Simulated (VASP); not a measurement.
Computed with r2SCAN meta-GGA, VASP's PBE PAW potentials (set 64) (plane waves; VASP).

VASP input:

### INCAR
```
! general
SYSTEM   =  Pt(210) slab
PREC     =  Normal
ENCUT    =  400
LREAL    =  .FALSE.
LASPH    =  .TRUE.

! electronic loop
EDIFF    =  1E-6
NELM     =  100
NELMIN   =  4
ALGO     =  Normal
LMAXMIX  =  6
LMIXTAU  =  .TRUE.

! smearing
ISMEAR   =  1
SIGMA    =  0.1

! functional
METAGGA  =  R2SCAN

! output
LWAVE    =  .FALSE.
LCHARG   =  .FALSE.
LORBIT   =  11
LVHAR    =  .TRUE.

! other
LDIPOL   =  .TRUE.
IDIPOL   =  3
DIPOL    =  0.5 0.5 0.5
```

KPOINTS:
```
Automatic mesh
0
Gamma
8 8 1
0 0 0
```

POSCAR:
```
Pt(210) slab
1
    4.8288259379     0.0000000000     0.0000000000
    3.2192176272     3.5991942289     0.0000000000
    0.0000000000     0.0000000000    25.6663655196
Pt
12
Direct
  0.3491153849   0.3491153849   0.3140303235
  0.6507535327   0.6507535327   0.3444393941
  0.9507445379   0.9507445379   0.3779576831
  0.2502957366   0.2502957366   0.4139023028
  0.5497924781   0.5497924781   0.4485457377
  0.8497560669   0.8497560669   0.4833493113
  0.1502439331   0.1502439331   0.5166506887
  0.4502075219   0.4502075219   0.5514542623
  0.7497042634   0.7497042634   0.5860976972
  0.0492554621   0.0492554621   0.6220423169
  0.3492464673   0.3492464673   0.6555606059
  0.6508846151   0.6508846151   0.6859696765
```

POTCAR, in this order: Pt (PBE.64 set). Program: vasp_std. Read from the step before: WAVECAR.

The run wrote:

### OUTCAR
```
 ion  position               nearest neighbor table
   1  0.349  0.349  0.314-   4 2.71   3 2.72   3 2.72   2 2.75   2 2.75   2 2.77
   2  0.651  0.651  0.344-   1 2.75   1 2.75   1 2.77   3 2.78   3 2.78   3 2.78   4 2.80   4 2.80
                             5 2.82
   3  0.951  0.951  0.378-   1 2.72   1 2.72   2 2.78   2 2.78   2 2.78   4 2.80   4 2.80   4 2.80
                             5 2.82   5 2.82   6 2.85
   4  0.250  0.250  0.414-   1 2.71   7 2.78   5 2.79   5 2.79   5 2.79   3 2.80   6 2.80   6 2.80
                             2 2.80   2 2.80   3 2.80   3 2.80
   5  0.550  0.550  0.449-   7 2.78   7 2.78   8 2.78   4 2.79   6 2.79   6 2.79   6 2.79   4 2.79
                             4 2.79   3 2.82   3 2.82   2 2.82
   6  0.850  0.850  0.483-   7 2.78   7 2.78   8 2.78   8 2.78   9 2.78   7 2.78   5 2.79   5 2.79
                             5 2.79   4 2.80   4 2.80   3 2.85
   7  0.150  0.150  0.517-   6 2.78   6 2.78   5 2.78   5 2.78   4 2.78   6 2.78   8 2.79   8 2.79
                             8 2.79   9 2.80   9 2.80  10 2.85
   8  0.450  0.450  0.551-   6 2.78   6 2.78   5 2.78   9 2.79   7 2.79   7 2.79   7 2.79   9 2.79
                             9 2.79  10 2.82  10 2.82  11 2.82
   9  0.750  0.750  0.586-  12 2.71   6 2.78   8 2.79   8 2.79   8 2.79  10 2.80   7 2.80   7 2.80
                            11 2.80  11 2.80  10 2.80  10 2.80
  10  0.049  0.049  0.622-  12 2.72  12 2.72  11 2.78  11 2.78  11 2.78   9 2.80   9 2.80   9 2.80
                             8 2.82   8 2.82   7 2.85
  11  0.349  0.349  0.656-  12 2.75  12 2.75  12 2.77  10 2.78  10 2.78  10 2.78   9 2.80   9 2.80
                             8 2.82
  12  0.651  0.651  0.686-   9 2.71  10 2.72  10 2.72  11 2.75  11 2.75  11 2.77
  LATTYP: Found a base centered orthorhombic cell.
 ALAT       =     3.9427196212
 B/A-ratio  =     2.2360681827
 C/A-ratio  =     6.5098125116
 Subroutine PRICEL returns:
 Original cell was already a primitive cell.
 Subroutine GETGRP returns: Found  4 space group operations
The static configuration has the point symmetry C_2h.
The dynamic configuration has the point symmetry C_2h.
 Subroutine INISYM returns: Found  4 space group operations
 Subroutine IBZKPT returns following result:
 Found     21 irreducible k-points:

 Following reciprocal coordinates:
            Coordinates               Weight
  0.000000  0.000000  0.000000      1.000000
  0.125000  0.000000  0.000000      4.000000
  0.250000  0.000000  0.000000      4.000000
  0.375000 -0.000000  0.000000      4.000000
  0.500000  0.000000  0.000000      2.000000
  0.125000  0.125000  0.000000      2.000000
  0.250000  0.125000  0.000000      4.000000
  0.375000  0.125000  0.000000      4.000000
  0.500000  0.125000  0.000000      4.000000
 -0.375000  0.125000  0.000000      4.000000
 -0.250000  0.125000  0.000000      4.000000
 -0.125000  0.125000  0.000000      2.000000
  0.250000  0.250000  0.000000      2.000000
  0.375000  0.250000  0.000000      4.000000
  0.500000  0.250000  0.000000      4.000000
 -0.375000  0.250000  0.000000      4.000000
 -0.250000  0.250000  0.000000      2.000000
  0.375000  0.375000  0.000000      2.000000
  0.500000  0.375000  0.000000      4.000000
 -0.375000  0.375000  0.000000      2.000000
  0.500000  0.500000  0.000000      1.000000
   k-points           NKPTS =     21   k-points in BZ     NKDIM =     21   number of bands    NBANDS=     72
   number of dos      NEDOS =    301   number of ions     NIONS =     12
   total plane-waves  NPLWV =  72576
   dimension x,y,z NGX =    24 NGY =   24 NGZ =  126
   dimension x,y,z NGXF=    48 NGYF=   48 NGZF=  252
   ions per type =              12
   PREC   = normal    normal or accurate (medium, high low for compatibility)
   ISTART =      1    job   : 0-new  1-cont  2-samecut
   ICHARG =      0    charge: 1-file 2-atom 10-const
   ISPIN  =      1    spin polarized calculation?
   LNONCOLLINEAR =      F non collinear calculations
   LSORBIT =      F    spin-orbit coupling
   INIWAV =      1    electr: 0-lowe 1-rand  2-diag
   ENCUT  =  400.0 eV  29.40 Ry    5.42 a.u.   7.87  7.87 41.86*2*pi/ulx,y,z
   NELM   =    100;   NELMIN=  4; NELMDL=  0     # of ELM steps
   EDIFF  = 0.1E-05   stopping-criterion for ELM
...
```

**OSZICAR**
```
       N       E                     dE             d eps       ncg     rms          rms(c)
DAV:   1    -0.613295573849E+03   -0.61330E+03   -0.61713E-05  3176   0.399E-02    0.392E-02
DAV:   2    -0.613295833160E+03   -0.25931E-03   -0.18240E-03  3728   0.197E-01    0.223E-01
DAV:   3    -0.613295563841E+03    0.26932E-03   -0.12544E-03  3856   0.162E-01    0.140E-02
DAV:   4    -0.613295562024E+03    0.18172E-05   -0.21850E-05  3048   0.232E-02    0.227E-03
DAV:   5    -0.613295556040E+03    0.59838E-05   -0.21114E-06  2152   0.921E-03    0.230E-03
DAV:   6    -0.613295556538E+03   -0.49812E-06   -0.54629E-07  1856   0.517E-03
   1 F= -.61329556E+03 E0= -.61329559E+03  d E =0.961078E-04
```

OUTCAR:
```
------------------------ aborting loop because EDIFF is reached ----------------------------------------
  FORCE on cell =-STRESS in cart. coord.  units (eV):
  Direction    XX          YY          ZZ          XY          YZ          ZX
  --------------------------------------------------------------------------------------
  Total      -11.2768871     -8.5836115     -4.1561509     -1.5055871     -0.0973101     -0.2175897
  in kB      -40.5031317    -30.8297090    -14.9276237     -5.4076087     -0.3495081     -0.7815159
  external PRESSURE =     -28.7534881 kB  Pullay stress =       0.0000000 kB
  volume of cell :      446.08
      direct lattice vectors                 reciprocal lattice vectors
     4.828825938  0.000000000  0.000000000     0.207089676 -0.185226663  0.000000000
     3.219217627  3.599194229  0.000000000     0.000000000  0.277839965  0.000000000
     0.000000000  0.000000000 25.666365520     0.000000000  0.000000000  0.038961496
 POSITION                                       TOTAL-FORCE (eV/Angst)
 -----------------------------------------------------------------------------------
      2.80970      1.25653      8.06002        -0.117839     -0.052699      0.947068
      5.23729      2.34219      8.84051         0.014158      0.006332     -0.316408
      7.65163      3.42191      9.70080         0.254898      0.113994     -0.428306
      2.01439      0.90086     10.62337        -0.028993     -0.012966      0.128886
      4.42475      1.97881     11.51254        -0.084982     -0.038005     -0.178851
      6.83887      3.05844     12.40582        -0.021042     -0.009410      0.080559
      1.20917      0.54076     13.26055         0.021042      0.009410     -0.080559
      3.62329      1.62038     14.15383         0.084982      0.038005      0.178851
      6.03365      2.69833     15.04300         0.028993      0.012966     -0.128886
      0.39641      0.17728     15.96557        -0.254898     -0.113994      0.428306
      2.81075      1.25701     16.82586        -0.014158     -0.006332      0.316408
      5.23835      2.34266     17.60635         0.117839      0.052699     -0.947068
 -----------------------------------------------------------------------------------
    total drift:                                0.000000     -0.000000      0.000000
  FREE ENERGIE OF THE ION-ELECTRON SYSTEM (eV)
  ---------------------------------------------------
  free  energy   TOTEN  =      -613.2955565381 eV

  energy  without entropy=     -613.2956526459  energy(sigma->0) =     -613.29558857

 total charge

# of ion       s       p       d       tot
------------------------------------------
    1        0.613   0.314   8.101   9.028
    2        0.627   0.460   8.009   9.095
    3        0.630   0.541   8.012   9.183
    4        0.624   0.569   8.043   9.236
    5        0.626   0.565   8.043   9.235
    6        0.627   0.575   8.040   9.241
    7        0.627   0.575   8.040   9.241
    8        0.626   0.565   8.043   9.235
    9        0.624   0.569   8.043   9.236
   10        0.630   0.541   8.012   9.183
   11        0.627   0.460   8.009   9.095
   12        0.613   0.314   8.101   9.028
--------------------------------------------------
tot          7.494   6.047  96.496 110.037
```
(Selected blocks of OUTCAR.)

This is a single-point run: the electronic loop converged and the atoms were not moved. The geometry is not relaxed, with forces of up to 0.96 eV/Å on the outermost atoms.

The cell is a thin slab with vacuum, built from Pt (fcc): (210) face.
